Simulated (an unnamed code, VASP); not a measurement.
# Eu (linear Eu chain) in two plane-wave programs

Wanted: the spread between two codes on one cell, functional and k mesh. The structure shown is the end of the unnamed-code relaxation below.

Calculated with the unnamed code; plane waves, with VASP 6.6.1 beside it; PBE and r2SCAN.

## Step 1: The starting structure

The cell holds 1 atom: 1 Eu. Cell: a = 7.500 Å, b = 7.500 Å, c = 4.384 Å, α = 90.0°, β = 90.0°, γ = 90.0°. Vacuum lies along a and b. The structure's axis is c.

## Step 2: unnamed code: relaxation, PBE

The unnamed code runs on its default PAW (the set named soft_2) files.

This run makes the geometry at which the two programs are then compared.

input.yaml reads:

```yaml
crystal:
  lattice:
    - [7.5, 0.0, 0.0]
    - [0.0, 7.5, 0.0]
    - [0.0, 0.0, 3.6828]
  atoms:
    - { symbol: Eu, position: [0.5, 0.5, 0.0], spin: 7.0 }
magnetization:
  spin_polarized: true
kpoints:
  mp_grid: { grid: [1, 1, 22] }
scf:
  occupations: { method: fermi_dirac, width: 0.05 }
hamiltonian:
  xc: pbe
relax:
  cell: { fix: [a, b, alpha, beta, gamma] }
  max_steps: 60
```

The run is started by

```
dft run input.yaml --threads 4 --pin off --max-ram 8192MiB --backend cpu --events-out ev --progress --plain --runs-dir out
```

Numbers of over 12 decimals in the logs are rounded to 6 here.

Output:

```text
Engine: dft, aarch64-unknown-linux-gnu
Pseudopotentials: kind: paw
Pseudopotential: Eu, paw, valence charge 17, recommended cutoff 420 eV (normal), Eu.paw
Functional definition: PBE
  parameter kappa = 0.804
  parameter beta = 0.066725
  exchange = pbe_x(kappa = kappa, mu = beta*pi^2/3)
  correlation = pbe_c(beta = beta)
Crystal: 1 atoms, lattice volume = 207.157 Å³
Basis set: ecut = 420 eV, 4061 PW (Γ), exchange–correlation on 108×108×50 points (8 copies of the dense FFT grid, shifted against one another)
Bands: 16, of which v1, the nominal top of the filled ones, is band 9 counted from 1 (8 counted from 0)
Symmetry: 16 space group operations
Space group: P4/mmm (ITA 123), of the structure as read, at distance tolerance 5.9e-5 Å
Magnetic group: BNS 123.339 (UNI 999), of the structure as read, at distance tolerance 5.9e-5 Å
k-points: 12 of 22
Non-local potential: Eu, projectors of the file, l = 0: 3, l = 1: 2, l = 2: 2, l = 3: 3
PAW form: soft (Blöchl's): semilocal exchange-correlation on the pseudo side does not see the compensation charge
PAW one-centre angular grid: Eu, 590 points (default); XC on 64 Gauss nodes
Initial density: superposition of atomic densities (neutral atoms: chi_scale 0, normalization atom)
Starting moments: Σ|m| = 7 μB on 1 of 1 site
Initial wavefunctions: pseudopotential atomic-orbital guess
Functional: x = pbe(κ = 0.804, μ = 0.219515), c = pbe(β = 0.066725)
SCF iter   1: F=—  HF=-8763.472555 eV  |F-HF|=—  |Δ(HF+E_count)|=         —  Δρ=3.10e-2 (↑3.10e-2 ↓9.16e-3)  dr2=1.85e0  dr2_m=6.84e-1  M=7.709 μB ∫|m|=7.709 μB  β_m=0.30  ethr=3.10e-3  ⟨swp⟩=4.2  Hψ=1644  notcnv=0
Mixer restart at iter 1: flushing history
preconditioner: auto → LDOS  [metal: Δε(μ)=0.040 eV  Ē_g=3.122 eV  σ=0.050 eV  W_gap=0.20  n_scr=14 (ndim 8)  ℏωp=7.7 eV  f_vac=0.512  D(μ)=5.90/eV (n_scr^D=38)]
spin=Collinear: LDOS preconditioning applied to the charge; magnetization (m = ρ↑ − ρ↓) channel mixes plain (no charge-response kernel on spin).
SCF iter   2: F=—  HF=-8763.772953 eV  |F-HF|=—  |Δ(HF+E_count)|=   3.00e-1  Δρ=1.62e-2 (↑1.62e-2 ↓6.29e-3)  dr2=4.86e-1  dr2_m=2.13e-1  M=7.651 μB ∫|m|=7.651 μB  β_m=0.43  ethr=3.10e-3  ⟨swp⟩=3.8  Hψ=1104  notcnv=0  defer=28
preconditioner: auto → none  [insulator: Δε(μ)=0.116 eV  Ē_g=3.076 eV  σ=0.050 eV  W_gap=0.52  n_scr=14 (ndim 8)  ℏωp=7.7 eV  f_vac=0.512  D(μ)=5.50/eV (n_scr^D=38)  ε∞_Penn≈7.3]
SCF iter   3: F=—  HF=-8764.251165 eV  |F-HF|=—  |Δ(HF+E_count)|=   4.78e-1  Δρ=9.30e-3 (↑9.30e-3 ↓2.43e-3)  dr2=9.89e-2  dr2_m=5.88e-2  M=7.649 μB ∫|m|=7.649 μB  β_m=0.55  ethr=2.86e-3  ⟨swp⟩=3.4  Hψ=1018  notcnv=0  defer=28
SCF iter   4: F=—  HF=-8764.682562 eV  |F-HF|=—  |Δ(HF+E_count)|=   4.31e-1  Δρ=5.43e-3 (↑5.43e-3 ↓7.34e-4)  dr2=4.56e-2  dr2_m=1.44e-2  M=7.656 μB ∫|m|=7.656 μB  β_m=0.77  ethr=5.82e-4  ⟨swp⟩=3.9  Hψ=1032  notcnv=0  defer=41
SCF iter   5: F=—  HF=-8765.007597 eV  |F-HF|=—  |Δ(HF+E_count)|=   3.25e-1  Δρ=2.00e-3 (↑2.00e-3 ↓4.97e-4)  dr2=6.15e-3  dr2_m=1.98e-3  M=7.635 μB ∫|m|=7.636 μB  β_m=0.89  ethr=2.68e-4  ⟨swp⟩=3.8  Hψ=1050  notcnv=0  defer=44
SCF iter   6: F=—  HF=-8765.022595 eV  |F-HF|=—  |Δ(HF+E_count)|=   1.50e-2  Δρ=1.68e-3 (↑1.68e-3 ↓3.16e-4)  dr2=7.41e-3  dr2_m=1.38e-3  M=7.635 μB ∫|m|=7.636 μB  β_m=0.84  ethr=3.62e-5  ⟨swp⟩=3.2  Hψ=867  notcnv=0  defer=41
SCF iter   7: F=—  HF=-8765.025874 eV  |F-HF|=—  |Δ(HF+E_count)|=   3.28e-3  Δρ=6.38e-4 (↑6.38e-4 ↓9.78e-5)  dr2=7.35e-4  dr2_m=2.02e-4  M=7.628 μB ∫|m|=7.629 μB  β_m=0.88  ethr=3.62e-5  ⟨swp⟩=3.7  Hψ=928  notcnv=0  defer=39
SCF iter   8: F=—  HF=-8765.026726 eV  |F-HF|=—  |Δ(HF+E_count)|=   8.52e-4  Δρ=2.18e-4 (↑2.18e-4 ↓3.51e-5)  dr2=7.25e-5  dr2_m=2.44e-5  M=7.630 μB ∫|m|=7.631 μB  β_m=0.93  ethr=4.32e-6  ⟨swp⟩=2.5  Hψ=831  notcnv=0  defer=39
SCF iter   9: F=—  HF=-8765.022118 eV  |F-HF|=—  |Δ(HF+E_count)|=   4.61e-3  Δρ=7.48e-5 (↑7.48e-5 ↓2.51e-5)  dr2=3.54e-5  dr2_m=2.21e-6  M=7.629 μB ∫|m|=7.629 μB  β_m=0.96  ethr=4.26e-7  ⟨swp⟩=2.4  Hψ=742  notcnv=0  defer=39
SCF iter  10: F=—  HF=-8765.022144 eV  |F-HF|=—  |Δ(HF+E_count)|=   2.54e-5  Δρ=2.95e-5 (↑2.95e-5 ↓1.27e-5)  dr2=6.40e-6  dr2_m=4.21e-7  M=7.629 μB ∫|m|=7.629 μB  β_m=0.98  ethr=2.08e-7  ⟨swp⟩=2.0  Hψ=527  notcnv=0  defer=38
SCF iter  11: F=—  HF=-8765.022152 eV  |F-HF|=—  |Δ(HF+E_count)|=   7.84e-6  Δρ=1.47e-5 (↑1.47e-5 ↓2.92e-6)  dr2=7.33e-7  dr2_m=9.47e-8  M=7.629 μB ∫|m|=7.629 μB  β_m=0.99  ethr=3.76e-8  ⟨swp⟩=2.2  Hψ=578  notcnv=0  defer=38
SCF iter  12: F=—  HF=-8765.022153 eV  |F-HF|=—  |Δ(HF+E_count)|=   1.03e-6  Δρ=8.14e-6 (↑8.14e-6 ↓3.44e-6)  dr2=1.67e-7  dr2_m=2.35e-8  M=7.629 μB ∫|m|=7.629 μB  β_m=1.00  ethr=4.31e-9  ⟨swp⟩=2.1  Hψ=601  notcnv=0  defer=38
SCF iter  13: F=—  HF=-8765.022153 eV  |F-HF|=—  |Δ(HF+E_count)|=   3.54e-7  Δρ=1.62e-6 (↑1.62e-6 ↓1.28e-6)  dr2=5.43e-8  dr2_m=1.99e-10  M=7.629 μB ∫|m|=7.629 μB  β_m=0.94  ethr=9.82e-10  ⟨swp⟩=2.0  Hψ=590  notcnv=0  defer=38
[...]
SCF iter   6: F=—  HF=-8765.084073 eV  |F-HF|=—  |Δ(HF+E_count)|=   4.09e-7  Δρ=1.28e-6 (↑1.28e-6 ↓1.01e-6)  dr2=5.26e-9  dr2_m=2.41e-9  M=7.209 μB ∫|m|=7.235 μB  β_m=0.92  ethr=5.96e-9  ⟨swp⟩=2.7  Hψ=576  notcnv=0
SCF iter   7: F=—  HF=-8765.084073 eV  |F-HF|=—  |Δ(HF+E_count)|=   3.97e-8  Δρ=6.82e-7 (↑6.82e-7 ↓4.93e-7)  dr2=9.42e-10  dr2_m=6.99e-10  M=7.209 μB ∫|m|=7.235 μB  β_m=0.96  ethr=3.09e-11  ⟨swp⟩=2.8  Hψ=636  notcnv=0
SCF iter   8: F=—  HF=-8765.084073 eV  |F-HF|=—  |Δ(HF+E_count)|=   1.16e-8  Δρ=1.96e-7 (↑1.96e-7 ↓1.74e-7)  dr2=1.12e-10  dr2_m=6.25e-11  M=7.209 μB ∫|m|=7.235 μB  β_m=0.98  ethr=5.54e-12  ⟨swp⟩=3.0  Hψ=654  notcnv=0
SCF iter   9: F=—  HF=-8765.084073 eV  |F-HF|=—  |Δ(HF+E_count)|=  8.89e-10  Δρ=7.46e-8 (↑7.46e-8 ↓6.05e-8)  dr2=1.15e-11  dr2_m=7.84e-12  M=7.209 μB ∫|m|=7.235 μB  β_m=0.99  ethr=1.00e-12  ⟨swp⟩=3.1  Hψ=615  notcnv=0
SCF iter  10: F=-8765.084073 eV  HF=-8765.084073 eV  |F-HF|=1.82e-12  |Δ(HF+E_count)|=  1.09e-10  Δρ=1.99e-8 (↑1.99e-8 ↓1.33e-8)  dr2=5.63e-13  dr2_m=4.61e-13  M=7.209 μB ∫|m|=7.235 μB  ethr=1.00e-12  ⟨swp⟩=4.4  Hψ=1578  notcnv=0
SCF 10 converged in 10 iterations: F = -8765.084073 eV  dr2 = 5.63e-13
relax step  10: F+E_penalty+E_count = -8765.08407260 eV  Δ(F+E_penalty+E_count) = -2.221e-5 eV  max|allowed force component| = 0.000e0 eV/Å  Δτ_max = 0.0000 Å  P = -0.453 GPa  Ω = 245.064 Å³  energy of the carried Pulay correction = -4.420e-4 eV  fix = [a, b, alpha, beta, gamma]  reactions: a -0.687, b -0.687 GPa  (10 SCF iters, accepted)
[...]
relax step  11: F+E_penalty+E_count = -8765.08400187 eV  Δ(F+E_penalty+E_count) = +7.073e-5 eV  max|allowed force component| = 0.000e0 eV/Å  Δτ_max = 0.0000 Å  P = -0.454 GPa  Ω = 246.573 Å³  energy of the carried Pulay correction = -6.128e-4 eV  fix = [a, b, alpha, beta, gamma]  reactions: a -0.685, b -0.685 GPa  (10 SCF iters, accepted)
[...]
relax step  12: F+E_penalty+E_count = -8765.08462612 eV  Δ(F+E_penalty+E_count) = -6.242e-4 eV  max|allowed force component| = 0.000e0 eV/Å  Δτ_max = 0.0000 Å  P = -0.454 GPa  Ω = 246.573 Å³  fix = [a, b, alpha, beta, gamma]  reactions: a -0.685, b -0.685 GPa  stress off target by 8.23e-3 GPa on what of the cell is left free  SCF on the basis re-selected at this cell (its energy is not comparable with the rows above)  (8 SCF iters)
basis re-selected at this cell: Δ(F+E_penalty+E_count) = -6.242e-4 eV, ΔP = +0.000 GPa vs the last step (what re-selecting the basis moved, of the pressure what is left beyond the Pulay correction that the steps carried, after the strain that the cell walked since its last selection, with what the two solves' SCF thresholds leave and, on support functions, any second-order correction that the steps lacked; it is no measure of the basis error at this ecutwfc). This SCF's stress stands 8.23e-3 GPa from its target on what of the cell is left free (relax.cell.stress_tol is 5.00e-2 GPa) and its largest allowed force component is 0.00e0 eV/Å (relax.f_tol is 1.00e-2 eV/Å): [rest of the remark cut]
SCF converged after 8 iterations
Magnetization: 7.1819 μB (12.0909 up, 4.9091 down)
Absolute magnetization: 7.2098 μB (∫|ρ↑−ρ↓|, with the PAW one-centre terms)
Spin contamination: 0.0101 ħ² per cell (⟨S²⟩ above its minimum at these occupations)
Per-site moments (μB) at R_I (Å): [(7.114843, 1.808203)]
Free energy (F): -8765.084626 eV
Harris-Foulkes:  -8765.084626 eV  (|F-HF|=3.64e-12)
Internal energy: -8765.071832 eV  (E = F + TS)
E sigma→0 (E₀):  -8765.078229 eV
Entropy (-TS):   -0.012795 eV (-12.795 meV/atom)
Fermi energy:    -0.283614 eV
--- Per-component energies (eV) ---
  E_band       = -224.793797
  E_kinetic    = 339.176217
  E_local      = -3739.924007  (includes V_loc(G=0)·N_el)
  E_nonlocal   = 488.883710
  E_hartree    = 1557.151005
  E_xc         = -170.094894
  E_vxc        = -193.432122  (∫ρ·V_xc dr)
  E_paw        = -6395.960734  (= ΣΔE_a)
  E_vpaw       = -233.799640  (= ΣTr[D̂ρ^β])
  E_aug_tail   = -0.000000  (compensation charges beyond the density's cutoff)
  E_ewald      = -844.303128
  E_smearing   = -0.012795  (= −TS)
  E_closure    = 0.000000  (closes the sum)
  Σ components = -8765.084626   (vs F -8765.084626, Δ=0.00e0)
--- Forces (eV/Å), atoms counted from 1 ---
  atom   1  Eu     0.00000000     0.00000000     0.00000000
  max |Σ_I F_I| component: 5.68e-29 eV/Å
--- Stress (GPa, compression-positive) ---
       -0.684726       0.000000       0.000000
        0.000000      -0.684726       0.000000
        0.000000       0.000000       0.008225
  P = ⅓ Tr σ = -0.4537 GPa (-4.537 kbar)
--- Relaxed structure (10 steps of the walk, 10 accepted, 2 SCFs on fresh bases) ---
  F+E_penalty+E_count = -8765.08462612 eV   max|allowed force component| = 0.000e0 eV/Å   (the final SCF, on the basis selected at the relaxed cell)
  cell:  # Å, volume = 246.5731 Å³
    - [7.5, 0.0, 0.0]
    - [0.0, 7.5, 0.0]
    - [0.0, 0.0, 4.383521]
  atoms:
    - { symbol: Eu, position: [0.5, 0.5, 0.0] }
```

It took 18 s on 4 threads of Arm Neoverse V2, shared host.

Reading the cycles: dr2 is the Hartree energy of the density residual (eV), the measure of convergence; HF is the Harris–Foulkes estimate of the energy, which meets the free energy F at convergence.

## Step 3: VASP: single point, PBE

The same cell, functional, mesh and smearing now go to VASP, with its own data sets.

Lines of VASP's logs that name or quote its potential files are left out.

INCAR reads:

```
SYSTEM = Eu
PREC = Accurate
ENCUT = 600
EDIFF = 1E-06
NELM = 200
ISMEAR = -1
SIGMA = 0.05
LREAL = .FALSE.
ALGO = Normal
GGA = PE
NBANDS = 20
ISPIN = 2
MAGMOM = 7.11
LASPH = .TRUE.
LMAXMIX = 6
AMIX = 0.2
BMIX = 1E-04
AMIX_MAG = 0.8
BMIX_MAG = 1E-04
LORBIT = 11
LWAVE = .FALSE.
LCHARG = .FALSE.
ISIF = 2
GGA_COMPAT = .FALSE.
KPAR = 2
```

POSCAR reads:

```
Eu
1.0
    7.5000000000      0.0000000000      0.0000000000
    0.0000000000      7.5000000000      0.0000000000
    0.0000000000      0.0000000000      4.3835213668
Eu
1
Direct
    0.5000000000      0.5000000000      0.0000000000
```

KPOINTS reads:

```
Automatic mesh
0
Gamma
1 1 22
0 0 0
```

Potentials, in the order of the species: Eu (PBE family, release 64).

The run is started by

```
mpirun -np 2 vasp_std
```

Output:

```text
[banner, memory and clock lines left out]
running    2 mpi-ranks, on    1 nodes
 distrk:  each k-point on    1 cores,    2 groups
 distr:  one band on    1 cores,    1 groups

 POSCAR found type information on POSCAR Eu
 POSCAR found :  1 types and       1 ions
 LDA part: xc-table for (Slater+PW92), standard interpolation
 POSCAR, INCAR and KPOINTS ok, starting setup
 FFT: planning ... GRIDC
 FFT: planning ... GRID_SOFT
 FFT: planning ... GRID
 WAVECAR not read
 entering main loop
       N       E                     dE             d eps       ncg     rms          rms(c)
DAV:   1     0.170897051046E+03    0.17090E+03   -0.60550E+03  1088   0.166E+03
DAV:   2     0.420571278179E+02   -0.12884E+03   -0.10896E+03  1472   0.269E+02
DAV:   3    -0.228501167551E+01   -0.44342E+02   -0.43737E+02  1512   0.121E+02
DAV:   4    -0.741229991776E+01   -0.51273E+01   -0.50615E+01  1840   0.404E+01
DAV:   5    -0.803765535246E+01   -0.62536E+00   -0.62325E+00  1456   0.137E+01    0.255E+01
DAV:   6    -0.973490538501E+01   -0.16973E+01   -0.12097E+01  1424   0.354E+01    0.135E+01
DAV:   7    -0.998241828670E+01   -0.24751E+00   -0.66635E-01  1716   0.937E+00    0.101E+01
DAV:   8    -0.100165820216E+02   -0.34164E-01   -0.77595E-02  1700   0.229E+00    0.773E+00
DAV:   9    -0.100218405818E+02   -0.52586E-02   -0.13897E-02  1568   0.115E+00    0.513E+00
DAV:  10    -0.100252360550E+02   -0.33955E-02   -0.15070E-02  1488   0.109E+00    0.128E+00
DAV:  11    -0.100254109229E+02   -0.17487E-03   -0.31033E-03  1500   0.826E-01    0.502E-01
DAV:  12    -0.100255681116E+02   -0.15719E-03   -0.40620E-04  1696   0.154E-01    0.241E-01
DAV:  13    -0.100255622203E+02    0.58914E-05   -0.65818E-05  1700   0.477E-02    0.204E-01
DAV:  14    -0.100255865697E+02   -0.24349E-04   -0.69559E-05  1604   0.475E-02    0.120E-01
DAV:  15    -0.100256102865E+02   -0.23717E-04   -0.20912E-05  1440   0.213E-02    0.925E-02
DAV:  16    -0.100256214860E+02   -0.11200E-04   -0.12854E-05  1620   0.316E-02    0.597E-02
DAV:  17    -0.100256214228E+02    0.63273E-07   -0.34224E-06  1536   0.109E-02
   1 F= -.10025621E+02 E0= -.10019234E+02  d E =-.127753E-01  mag=     7.1806
```

From OUTCAR (step 3):

```text
ion  position               nearest neighbor table
   1  0.500  0.500  0.000-

  LATTYP: Found a simple tetragonal cell.
 ALAT       =     7.5000000000
 C/A-ratio  =     0.5844695156

 Subroutine GETGRP returns: Found 16 space group operations
 (whereof 16 operations were pure point group operations)

The static configuration has the point symmetry D_4h.

 Found     12 irreducible k-points:

   k-points           NKPTS =     12   k-points in BZ     NKDIM =     12   number of bands    NBANDS=     20

   dimension x,y,z NGX =    60 NGY =   60 NGZ =   36
   dimension x,y,z NGXF=   120 NGYF=  120 NGZF=   72

   ENCUT  =  600.0 eV  44.10 Ry    6.64 a.u.  14.98 14.98  8.75*2*pi/ulx,y,z

   NELECT =      17.0000    total number of electrons

 k-points in reciprocal lattice and weights: Automatic mesh
   0.00000000  0.00000000  0.00000000       0.045
   0.00000000  0.00000000  0.04545455       0.091
   0.00000000  0.00000000  0.09090909       0.091
   0.00000000  0.00000000  0.13636364       0.091
   0.00000000  0.00000000  0.18181818       0.091
   0.00000000  0.00000000  0.22727273       0.091
   0.00000000  0.00000000  0.27272727       0.091
   0.00000000  0.00000000  0.31818182       0.091
   0.00000000  0.00000000  0.36363636       0.091
   0.00000000  0.00000000  0.40909091       0.091
   0.00000000  0.00000000  0.45454545       0.091
   0.00000000  0.00000000  0.50000000       0.045

 average (electrostatic) potential at core
       1 -45.4535

 E-fermi :  -1.4836

 spin component 1
 k-point     1 :       0.0000    0.0000    0.0000
  band No.  band energies     occupation
    ...
      9      -2.8008      1.00000
     10      -2.7855      1.00000
     11      -2.7854      1.00000
     12      -2.7515      1.00000
     13      -1.4855      0.50950
     14      -1.0620      0.00022
     15      -0.7329      0.00000
     16      -0.1546      0.00000
     17      -0.1546      0.00000
     18       0.2573      0.00000
    ...

 k-point     2 :       0.0000    0.0000    0.0455
  band No.  band energies     occupation
    ...
      8      -2.8002      1.00000
      9      -2.8002      1.00000
     10      -2.7858      1.00000
     11      -2.7857      1.00000
     12      -2.7525      1.00000
     13      -1.4691      0.42801
     14      -1.0537      0.00018
     15      -0.7271      0.00000
     16      -0.2158      0.00000
     17      -0.2158      0.00000
    ...

 k-point     3 :       0.0000    0.0000    0.0909
  band No.  band energies     occupation
    ...
      8      -2.7984      1.00000
      9      -2.7984      1.00000
     10      -2.7866      1.00000
     11      -2.7866      1.00000
     12      -2.7553      1.00000
     13      -1.4208      0.22147
     14      -1.0291      0.00011
     15      -0.7100      0.00000
     16      -0.3456      0.00000
     17      -0.3456      0.00000
    ...

 k-point     4 :       0.0000    0.0000    0.1364
  band No.  band energies     occupation
    ...
      8      -2.7953      1.00000
      9      -2.7953      1.00000
     10      -2.7880      1.00000
     11      -2.7880      1.00000
     12      -2.7591      1.00000
     13      -1.3431      0.05679
     14      -0.9895      0.00005
     15      -0.6827      0.00000
     16      -0.4943      0.00000
     17      -0.4943      0.00000
    ...

 k-point     5 :       0.0000    0.0000    0.1818
  band No.  band energies     occupation
    ...
      8      -2.7913      1.00000
      9      -2.7913      1.00000
     10      -2.7898      1.00000
     11      -2.7896      1.00000
     12      -2.7629      1.00000
     13      -1.2413      0.00779
     14      -0.9371      0.00002
     15      -0.6470      0.00000
     16      -0.6442      0.00000
     17      -0.6442      0.00000
    ...

 k-point     6 :       0.0000    0.0000    0.2273
  band No.  band energies     occupation
    ...
      8      -2.7918      1.00000
      9      -2.7915      1.00000
     10      -2.7864      1.00000
     11      -2.7864      1.00000
     12      -2.7640      1.00000
     13      -1.1241      0.00075
     14      -0.8749      0.00001
     15      -0.7870      0.00000
     16      -0.7870      0.00000
     17      -0.6052      0.00000
    ...

  Total       -1.0819447     -1.0819447     -0.0482457      0.0000000     -0.0000000      0.0000000
  in kB       -7.0302372     -7.0302372     -0.3134898      0.0000000     -0.0000000      0.0000000
  external PRESSURE =      -4.7913214 kB  Pullay stress =       0.0000000 kB

  energy-cutoff  :      600.00
  volume of cell :      246.57
      direct lattice vectors                 reciprocal lattice vectors
     7.500000000  0.000000000  0.000000000     0.133333333  0.000000000  0.000000000
     0.000000000  7.500000000  0.000000000     0.000000000  0.133333333  0.000000000
     0.000000000  0.000000000  4.383521367     0.000000000  0.000000000  0.228127096

 POSITION                                       TOTAL-FORCE (eV/Angst)
 -----------------------------------------------------------------------------------
      3.75000      3.75000      0.00000         0.000000      0.000000      0.000000
 -----------------------------------------------------------------------------------
    total drift:                                0.000000      0.000000     -0.000000

  FREE ENERGIE OF THE ION-ELECTRON SYSTEM (eV)
  ---------------------------------------------------
  free  energy   TOTEN  =       -10.0256214228 eV

  energy  without entropy=      -10.0128461349  energy(sigma->0) =      -10.01923378

 total charge
# of ion       s       p       d       f       tot
--------------------------------------------------
    1        2.118   5.724   0.054   6.826  14.722

 magnetization (x)
# of ion       s       p       d       f       tot
--------------------------------------------------
    1        0.014  -0.117   0.042   6.826   6.765

[... 6 further parts left out ...]
```

The cell holds one magnetic atom, so no antiferromagnetic order fits into it. Without U or exact exchange, f electrons of an open shell come out too delocalised.

(Part 1 of 2 ends here.)

[Lines on the potential files, build, host, timing and source positions are cut from VASP's logs without a mark.]

[Logs are printed without paths, hosts, clocks, repeated set-up lines and the standing remarks that a program may print on its own settings, such as how far it seeks lower states.]

[Hosts, paths, dates, database ids (printed as entryN), source tags and the programs' standing remarks are cut or masked in the printed files.]

[VASP runs that did not converge can be left out without a line of their own.]
